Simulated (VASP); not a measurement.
# LaIn (Pm-3m) in VASP: elastic constants with PBEsol

Aim: the elastic constants of LaIn with PBEsol.

All numbers are computed with VASP 6.6.1; they aren't measurements. Logs are shortened: lines on timing, memory, paths and dates and some standing lists are left out, and cuts for length are marked.

## 1. The cell of the first run

The structure is cubic, space group Pm-3m (No. 221). The conventional cell has a = 3.893 Å, b = 3.893 Å, c = 3.893 Å, α = 90.00°, β = 90.00°, γ = 90.00°. Within 4.4 Å of La (site symmetry m-3m) lie 8 In at 3.37 Å and 6 La at 3.89 Å. Within 4.4 Å of In (site symmetry m-3m) lie 8 La at 3.37 Å and 6 In at 3.89 Å.

## 2. Elastic constants, PBEsol

The input, INCAR:

```
SYSTEM = LaIn
ALGO = Normal
EDIFF = 1E-8
ENCUT = 600
GGA = PS
IBRION = 6
ISIF = 3
ISMEAR = 0
LASPH = .True.
LCHARG = .False.
LREAL = .False.
LWAVE = .False.
NELM = 100
NFREE = 2
NSW = 1
POTIM = 0.015
PREC = Accurate
SIGMA = 0.05
```

The input, KPOINTS:

```
k-points
0
Gamma
  8 8 8
  0 0 0
```

The input, POSCAR:

```
LaIn
1.0
    3.8933538479      0.0000000000      0.0000000000
    0.0000000000      3.8933538479      0.0000000000
    0.0000000000      0.0000000000      3.8933538479
La In
1 1
Direct
    0.0000000000      0.0000000000      0.0000000000
    0.5000000000      0.5000000000      0.5000000000
```

Potentials or basis: VASP PAW PBE potentials, release 64 (La, In_d).

Started as:

```sh
> cat potpaw_PBE.64/La/POTCAR potpaw_PBE.64/In_d/POTCAR > POTCAR
> mpirun -np 1 vasp_std > vasp.out
```

OUTCAR:

```text
SYSTEM = LaIn
   EDIFF = 1E-8
   ENCUT = 600
   GGA = PS
   IBRION = 6
   ISIF = 3
   ISMEAR = 0
   LASPH = .True.
   LREAL = .False.
   NELM = 100
   NFREE = 2
   NSW = 1
   POTIM = 0.015
   PREC = Accurate

 ion  position               nearest neighbor table
   1  0.000  0.000  0.000-   2 3.37   2 3.37   2 3.37   2 3.37   2 3.37   2 3.37   2 3.37   2 3.37

   2  0.500  0.500  0.500-   1 3.37   1 3.37   1 3.37   1 3.37   1 3.37   1 3.37   1 3.37   1 3.37

  LATTYP: Found a simple cubic cell.
 ALAT       =     3.8933538479

  Lattice vectors:

 A1 = (   3.8933538479,   0.0000000000,   0.0000000000)
 A2 = (   0.0000000000,   3.8933538479,   0.0000000000)
 A3 = (   0.0000000000,   0.0000000000,   3.8933538479)

Analysis of symmetry for initial positions (statically):
=====================================================================
 Subroutine PRICEL returns:
 Original cell was already a primitive cell.

 Routine SETGRP: Setting up the symmetry group for a
 simple cubic supercell.

 Subroutine GETGRP returns: Found 48 space group operations
 (whereof 48 operations were pure point group operations)
 out of a pool of 48 trial point group operations.

The static configuration has the point symmetry O_h .

Analysis of symmetry for dynamics (positions and initial velocities):
=====================================================================
 Subroutine PRICEL returns:
 Original cell was already a primitive cell.

 Routine SETGRP: Setting up the symmetry group for a
 simple cubic supercell.

 Subroutine GETGRP returns: Found 48 space group operations
 (whereof 48 operations were pure point group operations)
 out of a pool of 48 trial point group operations.

The dynamic configuration has the point symmetry O_h .

 Subroutine INISYM returns: Found 48 space group operations
 (whereof 48 operations are pure point group operations),
 and found     1 'primitive' translations

----------------------------------------------------------------------------------------

                                     Primitive cell

  volume of cell :      59.0163

  direct lattice vectors                    reciprocal lattice vectors
     3.893353848  0.000000000  0.000000000     0.256847962  0.000000000  0.000000000
     0.000000000  3.893353848  0.000000000     0.000000000  0.256847962  0.000000000
     0.000000000  0.000000000  3.893353848     0.000000000  0.000000000  0.256847962

  length of vectors
     3.893353848  3.893353848  3.893353848     0.256847962  0.256847962  0.256847962

  position of ions in fractional coordinates (direct lattice)
     0.000000000  0.000000000  0.000000000
     0.500000000  0.500000000  0.500000000

  ion indices of the primitive-cell ions
   primitive index   ion index
                 1           1
                 2           2

----------------------------------------------------------------------------------------

 KPOINTS: k-points

Automatic generation of k-mesh.
 Grid dimensions read from file:
 generate k-points for:    8    8    8

 Generating k-lattice:

  Cartesian coordinates                     Fractional coordinates (reciprocal lattice)
     0.032105995  0.000000000  0.000000000     0.125000000  0.000000000  0.000000000
     0.000000000  0.032105995  0.000000000     0.000000000  0.125000000  0.000000000
     0.000000000  0.000000000  0.032105995     0.000000000  0.000000000  0.125000000

  Length of vectors
     0.032105995  0.032105995  0.032105995

  Shift w.r.t. Gamma in fractional coordinates (k-lattice)
     0.000000000  0.000000000  0.000000000

 Subroutine IBZKPT returns following result:
 ===========================================

 Found     35 irreducible k-points:

 Following reciprocal coordinates:
            Coordinates               Weight
  0.000000  0.000000  0.000000      1.000000
  0.125000  0.000000  0.000000      6.000000
  0.250000  0.000000  0.000000      6.000000
[... 50 lines left out ...]
   PSTRESS=    0.0 pullay stress
   NELECT =      24.0000    total number of electrons
   NUPDOWN=      -1.0000    fix difference up-down
   EMIN   =  10.00;   EMAX   =-10.00  energy-range for DOS
   EFERMI =   0.00;   METHOD = LEGACY
   ISMEAR =     0;   SIGMA  =   0.05  broadening in eV -4-tet -1-fermi 0-gaus
   EFERMI_NEDOS =   21; number of points for ismear=-14 and -15
   IALGO  =     38    algorithm
   IMIX   =      4    mixing-type and parameters
     AMIX     =   0.40;   BMIX     =  1.00
     AMIX_MAG =   1.60;   BMIX_MAG =  1.00
  volume/ion in A,a.u.               =      29.51       199.13
  Fermi-wavevector in a.u.,A,eV,Ry     =   1.212890  2.292030 20.015556  1.471102
  Thomas-Fermi vector in A             =   2.348359
   LORBIT       =      0    0 simple, 1 ext, 2 COOP (PROOUT), +10 PAW based schemes
   GGA     = PS    functional components
   LHFCALC =     F    Hartree Fock is set to
   AEXX    =    0.0000 exact exchange contribution
   IVDW    =     0    specifies the selected vdW correction
   LEPSILON=     F    determine dielectric tensor
   LRPA    =     F    only Hartree local field effects (RPA)
 finite differences with symmetry
 non-spin polarized calculation
 Gauss-broadening in eV      SIGMA  =   0.05
  energy-cutoff  :      600.00
  volume of cell :       59.02
 maximum number of plane-waves:      1996
 NGX is ok and might be reduce to    32
   NGX = 15   NGY = 15   NGZ = 15

--------------------------------------- Ionic step        1  -------------------------------------------

 number of electron      23.9999994 magnetization

 Free energy of the ion-electron system (eV)
  ---------------------------------------------------
  ext. energy  EPLUGINS =         0.00000000
  ---------------------------------------------------
  free energy    TOTEN  =        -9.39668861 eV

  energy without entropy =       -9.39513285  energy(sigma->0) =       -9.39591073

------------------------ aborting loop because EDIFF is reached ----------------------------------------

  FORCE on cell =-STRESS in cart. coord.  units (eV):
  Direction    XX          YY          ZZ          XY          YZ          ZX
  --------------------------------------------------------------------------------------
  -------------------------------------------------------------------------------------
  Total       -0.0023096     -0.0023096     -0.0023096      0.0000000     -0.0000000      0.0000000
  in kB       -0.0627002     -0.0627002     -0.0627002      0.0000000     -0.0000000      0.0000000
  external PRESSURE =      -0.0627002 kB  Pullay stress =       0.0000000 kB
[... 89 lines left out ...]
  FREE ENERGIE OF THE ION-ELECTRON SYSTEM (eV)
  ---------------------------------------------------
  free  energy   TOTEN  =        -9.3939029746 eV

  energy  without entropy=       -9.3924585212  energy(sigma->0) =       -9.39318075

[... ionic steps 4 to 14 ...]

--------------------------------------- Ionic step       15  -------------------------------------------

 number of electron      23.9999993 magnetization

------------------------ aborting loop because EDIFF is reached ----------------------------------------
[... 67 lines left out ...]
--------------------------------------- Ionic step       17  -------------------------------------------

 number of electron      23.9999996 magnetization

 Free energy of the ion-electron system (eV)
  ---------------------------------------------------
  ext. energy  EPLUGINS =         0.00000000
  ---------------------------------------------------
  free energy    TOTEN  =        -9.39641303 eV

  energy without entropy =       -9.39485861  energy(sigma->0) =       -9.39563582

 E-fermi :   8.1749     XC(G=0): -10.2906

 val. band max:        8.1108195802   @ k =   0.3750   0.0000   0.0000
 cond. band min:       8.1768420488   @ k =   0.0000   0.3750   0.1250
 fundamental gap:      0.0660224686
 Fermi energy:         8.1749209141

 k-point     1 :       0.0000    0.0000    0.0000
  band No.  band energies     occupation
      1     -24.5890      2.00000
      2      -8.0651      2.00000
      3      -8.0651      2.00000
      4      -8.0651      2.00000
      5      -5.9195      2.00000
      6      -5.9195      2.00000
[... 433 lines left out ...]
      3      -8.5022      2.00000
      4      -8.0598      2.00000
      5      -5.9141      2.00000
      6      -5.8847      2.00000
[... 8 lines left out ...]
     15       9.9966      0.00000
     16      10.0813      0.00000

 [... further k-points ...]

------------------------ aborting loop because EDIFF is reached ----------------------------------------

  FORCE on cell =-STRESS in cart. coord.  units (eV):
  Direction    XX          YY          ZZ          XY          YZ          ZX
  --------------------------------------------------------------------------------------
  -------------------------------------------------------------------------------------
  Total       -0.0013216     -0.0006383     -0.0006383      0.0000000      0.0000000      0.0000000
  in kB       -0.0358798     -0.0173289     -0.0173289      0.0000000      0.0000000      0.0000000
  external PRESSURE =      -0.0235125 kB  Pullay stress =       0.0000000 kB
[... 17 lines left out ...]
  FREE ENERGIE OF THE ION-ELECTRON SYSTEM (eV)
  ---------------------------------------------------
  free  energy   TOTEN  =        -9.3964130275 eV

  energy  without entropy=       -9.3948586054  energy(sigma->0) =       -9.39563582

 INTERNAL STRAIN TENSORS FROM STRAINED CELLS
 ============================================

 INTERNAL STRAIN TENSOR FOR ION    1 for displacements in x,y,z  (eV/Angst):
          X           Y           Z          XY          YZ          ZX
  --------------------------------------------------------------------------------
  x     0.00000     0.00000     0.00000     0.00000     0.00000     0.00000
  y     0.00000     0.00000     0.00000    -0.00000     0.00000     0.00000
  z     0.00000     0.00000     0.00000     0.00000     0.00000     0.00000

 INTERNAL STRAIN TENSORS FROM DISPLACED ATOMS
 ============================================

 INTERNAL STRAIN TENSOR FOR ION    1 for displacements in x,y,z  (eV/Angst):
          X           Y           Z          XY          YZ          ZX
  --------------------------------------------------------------------------------
  x     0.00000     0.00000     0.00000     0.00000     0.00000     0.00000
  y     0.00000     0.00000     0.00000     0.00000     0.00000     0.00000
  z     0.00000     0.00000     0.00000     0.00000     0.00000     0.00000

 INTERNAL STRAIN TENSOR FOR ION    2 for displacements in x,y,z  (eV/Angst):
          X           Y           Z          XY          YZ          ZX
  --------------------------------------------------------------------------------
  x     0.00000     0.00000     0.00000     0.00000     0.00000     0.00000
  y     0.00000     0.00000     0.00000     0.00000     0.00000     0.00000
  z     0.00000     0.00000     0.00000     0.00000     0.00000     0.00000

 Eigenvectors and eigenvalues of the dynamical matrix
 ----------------------------------------------------

   1 f  =    3.101300 THz    19.486044 2PiTHz  103.448241 cm-1    12.825941 meV
             X         Y         Z           dx          dy          dz
      0.000000  0.000000  0.000000    -0.675706   -0.000000   -0.000000
      1.946677  1.946677  1.946677     0.737171   -0.000000   -0.000000
[... 21 lines left out ...]
   6 f/i=    0.012557 THz     0.078897 2PiTHz    0.418853 cm-1     0.051931 meV
             X         Y         Z           dx          dy          dz
      0.000000  0.000000  0.000000     0.209462   -0.636863    0.306519
      1.946677  1.946677  1.946677     0.191997   -0.583761    0.280961

--------------------------------------------------------------------------------------------------------

 ELASTIC MODULI CONTR FROM IONIC RELAXATION (kBar)
 Direction    XX          YY          ZZ          XY          YZ          ZX
 --------------------------------------------------------------------------------
 XX           0.0000      0.0000      0.0000      0.0000      0.0000      0.0000
 YY           0.0000      0.0000      0.0000      0.0000      0.0000      0.0000
 ZZ           0.0000      0.0000      0.0000      0.0000      0.0000      0.0000
 XY           0.0000      0.0000      0.0000      0.0000      0.0000      0.0000
 YZ           0.0000      0.0000      0.0000      0.0000      0.0000      0.0000
 ZX           0.0000      0.0000      0.0000      0.0000      0.0000      0.0000
 --------------------------------------------------------------------------------

 TOTAL ELASTIC MODULI (kBar)
 Direction    XX          YY          ZZ          XY          YZ          ZX
 --------------------------------------------------------------------------------
 XX         660.4582    502.0307    502.0307     -0.0000     -0.0000      0.0000
 YY         502.0307    660.4582    502.0307     -0.0000     -0.0000      0.0000
 ZZ         502.0307    502.0307    660.4582     -0.0000     -0.0000     -0.0000
 XY          -0.0000     -0.0000     -0.0000    408.9307      0.0000      0.0000
 YZ          -0.0000     -0.0000     -0.0000      0.0000    408.9307      0.0000
 ZX           0.0000      0.0000     -0.0000      0.0000      0.0000    408.9307
 --------------------------------------------------------------------------------
```

Run time: 10 min. Hardware: 1 thread of Intel Xeon 6975P-C (Granite Rapids), shared host; peak memory 0.53 GiB.

Results:

- Elastic constants C11, C12, C44: 66, 50, 41 GPa
- Voigt bulk modulus: 55 GPa
- Highest phonon frequency at Γ: 103 cm⁻¹

Phonon frequencies in cm⁻¹ (negative: imaginary):
```csv
q point,frequencies
"(0.000, 0.000, 0.000)",0 0 0 103 103 103
```

Elastic tensor in Voigt notation (GPa, in the Cartesian axes of the cell as first typed):
```
66 50 50  0  0  0
50 66 50  0  0  0
50 50 66  0  0  0
 0  0  0 41  0  0
 0  0  0  0 41  0
 0  0  0  0  0 41
```

Clamped-ion elastic tensor (GPa):
```
66 50 50  0  0  0
50 66 50  0  0  0
50 50 66  0  0  0
 0  0  0 41  0  0
 0  0  0  0 41  0
 0  0  0  0  0 41
```

Caveat: the PAW data sets were made with another functional, which shifts forces and pressure a little; spin-orbit coupling is left out, which moves the levels of the heavy elements.
